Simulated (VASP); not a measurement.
# In3TeCl (Pm-3m) in VASP: notebook

The runs below take In3TeCl through single point, with PBE.

All numbers are computed with VASP 6.6.1; they aren't measurements. Logs are shortened: lines on timing, memory, paths and dates and some standing lists are left out, and cuts for length are marked.

## 1. The structure

Symmetry: Pm-3m, No. 221, cubic system. Conventional cell: a = 6.045 Å, b = 6.045 Å, c = 6.045 Å, α = 90.00°, β = 90.00°, γ = 90.00°. Cl (site symmetry m-3m) is surrounded by 12 In at 4.27 Å. Te (site symmetry m-3m) has 6 In at 3.02 Å as nearest neighbours. In (site symmetry 4/mmm) has 2 Te at 3.02 Å as nearest neighbours.

The cell comes from a database or a generator and needn't be the stable form of this composition.

## 2. Single point, PBE

The input, INCAR:

```
SYSTEM = In3TeCl
PREC = Accurate ; ENCUT = 520
EDIFF = 1E-6 ; ISMEAR = 0
SIGMA = 0.05 ; LREAL = .False.
LASPH = .True. ; NELM = 100
ALGO = Fast ; ISIF = 2
LWAVE = .False. ; LCHARG = .False.
GGA = PE ; NBANDS = 34
```

The input, KPOINTS:

```
Automatic mesh
0
Gamma
  4 4 4
  0 0 0
```

The input, POSCAR:

```
In3TeCl
1.0
    6.0445400669      0.0000000000      0.0000000000
    0.0000000000      6.0445400669      0.0000000000
    0.0000000000      0.0000000000      6.0445400669
Cl Te In
1 1 3
Direct
    0.0000000000      0.0000000000      0.0000000000
    0.5000000000      0.5000000000      0.5000000000
    0.5000000000      0.5000000000      0.0000000000
    0.5000000000      0.0000000000      0.5000000000
    0.0000000000      0.5000000000      0.5000000000
```

Potentials or basis: VASP PAW PBE potentials, release 64 (Cl, Te, In_d).

The run is started by

```
$ cat potpaw_PBE.64/Cl/POTCAR potpaw_PBE.64/Te/POTCAR potpaw_PBE.64/In_d/POTCAR > POTCAR
$ mpirun -np 1 vasp_std > vasp.out
```

OUTCAR:

```text
SYSTEM = In3TeCl
   PREC = Accurate
   ENCUT = 520
   EDIFF = 1E-6
   ISMEAR = 0
   LREAL = .False.
   LASPH = .True.
   NELM = 100
   ISIF = 2
   GGA = PE

 ion  position               nearest neighbor table
   1  0.000  0.000  0.000-
   2  0.500  0.500  0.500-   3 3.02   4 3.02   5 3.02   3 3.02   4 3.02   5 3.02
   3  0.500  0.500  0.000-   2 3.02   2 3.02
   4  0.500  0.000  0.500-   2 3.02   2 3.02
   5  0.000  0.500  0.500-   2 3.02   2 3.02

  LATTYP: Found a simple cubic cell.
 ALAT       =     6.0445400669

  Lattice vectors:

 A1 = (   6.0445400669,   0.0000000000,   0.0000000000)
 A2 = (   0.0000000000,   6.0445400669,   0.0000000000)
 A3 = (   0.0000000000,   0.0000000000,   6.0445400669)

Analysis of symmetry for initial positions (statically):
=====================================================================
 Subroutine PRICEL returns:
 Original cell was already a primitive cell.

 Routine SETGRP: Setting up the symmetry group for a
 simple cubic supercell.

 Subroutine GETGRP returns: Found 48 space group operations
 (whereof 48 operations were pure point group operations)
 out of a pool of 48 trial point group operations.

The static configuration has the point symmetry O_h .

Analysis of symmetry for dynamics (positions and initial velocities):
=====================================================================
 Subroutine PRICEL returns:
 Original cell was already a primitive cell.

 Routine SETGRP: Setting up the symmetry group for a
 simple cubic supercell.

 Subroutine GETGRP returns: Found 48 space group operations
 (whereof 48 operations were pure point group operations)
 out of a pool of 48 trial point group operations.

The dynamic configuration has the point symmetry O_h .

 Subroutine INISYM returns: Found 48 space group operations
 (whereof 48 operations are pure point group operations),
 and found     1 'primitive' translations

----------------------------------------------------------------------------------------

                                     Primitive cell

  volume of cell :     220.8461

  direct lattice vectors                    reciprocal lattice vectors
     6.044540067  0.000000000  0.000000000     0.165438559  0.000000000  0.000000000
     0.000000000  6.044540067  0.000000000     0.000000000  0.165438559  0.000000000
     0.000000000  0.000000000  6.044540067     0.000000000  0.000000000  0.165438559

  length of vectors
     6.044540067  6.044540067  6.044540067     0.165438559  0.165438559  0.165438559

  position of ions in fractional coordinates (direct lattice)
     0.000000000  0.000000000  0.000000000
     0.500000000  0.500000000  0.500000000
     0.500000000  0.500000000  0.000000000
     0.500000000  0.000000000  0.500000000
     0.000000000  0.500000000  0.500000000

  ion indices of the primitive-cell ions
   primitive index   ion index
                 1           1
                 2           2
                 3           3
                 4           4
                 5           5

----------------------------------------------------------------------------------------

 KPOINTS: Automatic mesh

Automatic generation of k-mesh.
 Grid dimensions read from file:
 generate k-points for:    4    4    4

 Generating k-lattice:

  Cartesian coordinates                     Fractional coordinates (reciprocal lattice)
     0.041359640  0.000000000  0.000000000     0.250000000  0.000000000  0.000000000
     0.000000000  0.041359640  0.000000000     0.000000000  0.250000000  0.000000000
     0.000000000  0.000000000  0.041359640     0.000000000  0.000000000  0.250000000

  Length of vectors
     0.041359640  0.041359640  0.041359640

  Shift w.r.t. Gamma in fractional coordinates (k-lattice)
     0.000000000  0.000000000  0.000000000

 Subroutine IBZKPT returns following result:
 ===========================================

 Found     10 irreducible k-points:

 Following reciprocal coordinates:
            Coordinates               Weight
  0.000000  0.000000  0.000000      1.000000
  0.250000  0.000000  0.000000      6.000000
  0.500000  0.000000  0.000000      3.000000
  0.250000  0.250000  0.000000     12.000000
  0.500000  0.250000  0.000000     12.000000
  0.500000  0.500000  0.000000      3.000000
  0.250000  0.250000  0.250000      8.000000
  0.500000  0.250000  0.250000     12.000000
  0.500000  0.500000  0.250000      6.000000
  0.500000  0.500000  0.500000      1.000000
   k-points           NKPTS =     10   k-points in BZ     NKDIM =     10   number of bands    NBANDS=     34
   number of dos      NEDOS =    301   number of ions     NIONS =      5
   total plane-waves  NPLWV = 110592
   dimension x,y,z NGX =    48 NGY =   48 NGZ =   48
   dimension x,y,z NGXF=    96 NGYF=   96 NGZF=   96
   ions per type =               1   1   3
   NGX,Y,Z   is equivalent  to a cutoff of  13.20, 13.20, 13.20 a.u.
   NGXF,Y,Z  is equivalent  to a cutoff of  26.40, 26.40, 26.40 a.u.
 SYSTEM =  In3TeCl
   PREC   = accura    normal or accurate (medium, high low for compatibility)
   ISTART =      0    job   : 0-new  1-cont  2-samecut
   ICHARG =      2    charge: 1-file 2-atom 10-const
   ISPIN  =      1    spin polarized calculation?
   LNONCOLLINEAR =      F non collinear calculations
   LSORBIT =      F    spin-orbit coupling
   LASPH  =      T    aspherical Exc in radial PAW
   ENCUT  =  520.0 eV  38.22 Ry    6.18 a.u.  11.24 11.24 11.24*2*pi/ulx,y,z
   NELM   =    100;   NELMIN=  2; NELMDL= -5     # of ELM steps
   EDIFF  = 0.1E-05   stopping-criterion for ELM
   LREAL  =      F    real-space projection
   EDIFFG = 0.1E-04   stopping-criterion for IOM
   NSW    =      0    number of steps for IOM
   IBRION =     -1    ionic relax: 0-MD 1-quasi-New 2-CG
   NFREE  =      0    steps in history (QN), initial steepest desc. (CG)
   ISIF   =      2    stress and relaxation
   ISYM   =      2    0-nonsym 1-usesym 2-fastsym
   POTIM  = 0.5000    time-step for ionic-motion
   TEBEG  =    0.0;   TEEND  =   0.0 temperature during run
   PSTRESS=    0.0 pullay stress
   NELECT =      52.0000    total number of electrons
   NUPDOWN=      -1.0000    fix difference up-down
   EMIN   =  10.00;   EMAX   =-10.00  energy-range for DOS
   EFERMI =   0.00;   METHOD = LEGACY
   ISMEAR =     0;   SIGMA  =   0.05  broadening in eV -4-tet -1-fermi 0-gaus
   EFERMI_NEDOS =   21; number of points for ismear=-14 and -15
   IALGO  =     68    algorithm
   IMIX   =      4    mixing-type and parameters
     AMIX     =   0.40;   BMIX     =  1.00
     AMIX_MAG =   1.60;   BMIX_MAG =  1.00
  volume/ion in A,a.u.               =      44.17       298.07
  Fermi-wavevector in a.u.,A,eV,Ry     =   1.010910  1.910344 13.904337  1.021940
  Thomas-Fermi vector in A             =   2.143928
   LORBIT       =      0    0 simple, 1 ext, 2 COOP (PROOUT), +10 PAW based schemes
   GGA     = PE    functional components
   LHFCALC =     F    Hartree Fock is set to
   AEXX    =    0.0000 exact exchange contribution
   IVDW    =     0    specifies the selected vdW correction
   LEPSILON=     F    determine dielectric tensor
   LRPA    =     F    only Hartree local field effects (RPA)
 non-spin polarized calculation
 RMM-DIIS sequential band-by-band and
 Gauss-broadening in eV      SIGMA  =   0.05
  energy-cutoff  :      520.00
  volume of cell :      220.85
 maximum number of plane-waves:      6031
 NGX is ok and might be reduce to    48
   NGX = 23   NGY = 23   NGZ = 23

 number of electron      52.0000037 magnetization

 Free energy of the ion-electron system (eV)
  ---------------------------------------------------
  ext. energy  EPLUGINS =         0.00000000
  ---------------------------------------------------
  free energy    TOTEN  =       -12.01405654 eV

  energy without entropy =      -12.00190884  energy(sigma->0) =      -12.00798269

 E-fermi :   2.6473     XC(G=0):  -7.3879

 val. band max:        2.6354819380   @ k =   0.5000   0.2500   0.0000
 cond. band min:       2.6655107096   @ k =   0.5000   0.5000   0.2500
 fundamental gap:      0.0300287716
 Fermi energy:         2.6472774041

 k-point     1 :       0.0000    0.0000    0.0000
  band No.  band energies     occupation
      1     -12.6375      2.00000
      2     -12.4366      2.00000
      3     -12.4366      2.00000
      4     -12.4265      2.00000
      5     -12.4265      2.00000
      6     -12.4265      2.00000
[... 26 lines left out ...]
     33       7.0996      0.00000
     34       7.0996      0.00000

 k-point     2 :       0.2500    0.0000    0.0000
  band No.  band energies     occupation
      1     -12.6042      2.00000
      2     -12.4364      2.00000
      3     -12.4332      2.00000
      4     -12.4246      2.00000
      5     -12.4233      2.00000
      6     -12.4233      2.00000
[... 26 lines left out ...]
     33       7.1227      0.00000
     34       7.2190      0.00000

 k-point     3 :       0.5000    0.0000    0.0000
  band No.  band energies     occupation
      1     -12.5629      2.00000
      2     -12.4373      2.00000
      3     -12.4361      2.00000
      4     -12.4279      2.00000
      5     -12.4213      2.00000
      6     -12.4213      2.00000
[... 26 lines left out ...]
     33       4.6634      0.00000
     34       7.3707      0.00000
[... 186 lines left out ...]
 k-point     9 :       0.5000    0.5000    0.2500
  band No.  band energies     occupation
      1     -12.4654      2.00000
      2     -12.4463      2.00000
      3     -12.4463      2.00000
      4     -12.4318      2.00000
      5     -12.4318      2.00000
      6     -12.4303      2.00000
[... 26 lines left out ...]
     33       5.6502      0.00000
     34       6.5772      0.00000

 k-point    10 :       0.5000    0.5000    0.5000
  band No.  band energies     occupation
      1     -12.4491      2.00000
      2     -12.4491      2.00000
      3     -12.4491      2.00000
      4     -12.4331      2.00000
      5     -12.4331      2.00000
      6     -12.4331      2.00000
[... 26 lines left out ...]
     33       6.6199      0.00000
     34       6.6915      0.00000

------------------------ aborting loop because EDIFF is reached ----------------------------------------

  FORCE on cell =-STRESS in cart. coord.  units (eV):
  Direction    XX          YY          ZZ          XY          YZ          ZX
  --------------------------------------------------------------------------------------
  -------------------------------------------------------------------------------------
  Total        0.9788527      0.9788527      0.9788527     -0.0000000     -0.0000000      0.0000000
  in kB        7.1013045      7.1013045      7.1013045     -0.0000000     -0.0000000      0.0000000
  external PRESSURE =       7.1013045 kB  Pullay stress =       0.0000000 kB

 VOLUME and BASIS-vectors are now :
 -----------------------------------------------------------------------------
  energy-cutoff  :      520.00
  volume of cell :      220.85
      direct lattice vectors                 reciprocal lattice vectors
     6.044540067  0.000000000  0.000000000     0.165438559  0.000000000  0.000000000
     0.000000000  6.044540067  0.000000000     0.000000000  0.165438559  0.000000000
     0.000000000  0.000000000  6.044540067     0.000000000  0.000000000  0.165438559

 POSITION                                       TOTAL-FORCE (eV/Angst)
 -----------------------------------------------------------------------------------
      0.00000      0.00000      0.00000         0.000000      0.000000      0.000000
      3.02227      3.02227      3.02227         0.000000      0.000000      0.000000
      3.02227      3.02227      0.00000         0.000000      0.000000      0.000000
      3.02227      0.00000      3.02227         0.000000      0.000000      0.000000
      0.00000      3.02227      3.02227         0.000000      0.000000      0.000000
 -----------------------------------------------------------------------------------
    total drift:                                0.000000      0.000000     -0.000000

  FREE ENERGIE OF THE ION-ELECTRON SYSTEM (eV)
  ---------------------------------------------------
  free  energy   TOTEN  =       -12.0140565427 eV

  energy  without entropy=      -12.0019088357  energy(sigma->0) =      -12.00798269
```

Run time: 57 s. Hardware: 1 thread of Intel Xeon Platinum 8488C (Sapphire Rapids), shared host; peak memory 0.36 GiB.

What came out:

```
Free energy            : -12.0141 eV
Pressure               : 0.7 GPa
Band gap on the k mesh : none (metal or under the smearing width)
```

The run has no spin-orbit coupling, so splittings on Te are missing.

## 3. Single point, PBE

This run uses another cell than the first one, of 43.90 Å³/atom, 0.994 times its volume.

The input, INCAR:

```
PREC = Accurate ; ENCUT = 520
EDIFF = 1E-7 ; ISMEAR = 0
SIGMA = 0.05 ; LREAL = False
LASPH = True ; NELM = 100
ALGO = Fast ; ISIF = 2
LWAVE = False ; LCHARG = True
GGA = PE ; LELF = True
LVHAR = True ; NBANDS = 34
```

The input, KPOINTS:

```
Automatic mesh
0
Gamma
  4 4 4
```

POSCAR: that of step 2 with these lines changed.

```diff
@@ -2,5 +2,5 @@
 1.0
-    6.0445400669      0.0000000000      0.0000000000
-    0.0000000000      6.0445400669      0.0000000000
-    0.0000000000      0.0000000000      6.0445400669
+    6.0323341344      0.0000000000      0.0000000000
+    0.0000000000      6.0323341344      0.0000000000
+    0.0000000000      0.0000000000      6.0323341344
 Cl Te In
```

Potentials or basis: VASP PAW PBE potentials, release 64 (Cl, Te, In_d).

The run is started by

```
$ cat potpaw_PBE.64/Cl/POTCAR potpaw_PBE.64/Te/POTCAR potpaw_PBE.64/In_d/POTCAR > POTCAR
$ mpirun -np 1 vasp_std > vasp.out
```

Wall time 74 s (1 thread of Intel Xeon Platinum 8488C (Sapphire Rapids), shared host); peak memory 0.36 GiB.

It converged, with:

```yaml
Free_energy: -12.0081 eV
Pressure: 0.7 GPa
Band_gap_on_the_k_mesh: none (metal or under the smearing width)
```

Levels at points of the mesh, in eV from the Fermi level:
```tsv
k point	band 22	band 23	band 24	band 25	band 26	band 27	band 28	band 29	band 30	band 31
(0.00, 0.00, 0.00)	-4.27	-4.27	-2.27	-2.27	-2.27	2.18	2.18	2.18	2.18	2.18
(0.50, 0.00, 0.00)	-4.22	-2.31	-2.31	-2.03	-0.07	1.21	1.21	1.27	1.40	1.99
(0.50, 0.50, 0.00)	-2.31	-2.31	-2.25	-0.65	0.05	0.05	1.00	1.00	1.79	1.79
(0.50, 0.50, 0.50)	-2.58	-2.58	0.04	0.04	0.04	0.10	0.10	0.10	2.01	2.01
```

Spin-orbit coupling is left out, which matters for the levels of Te.
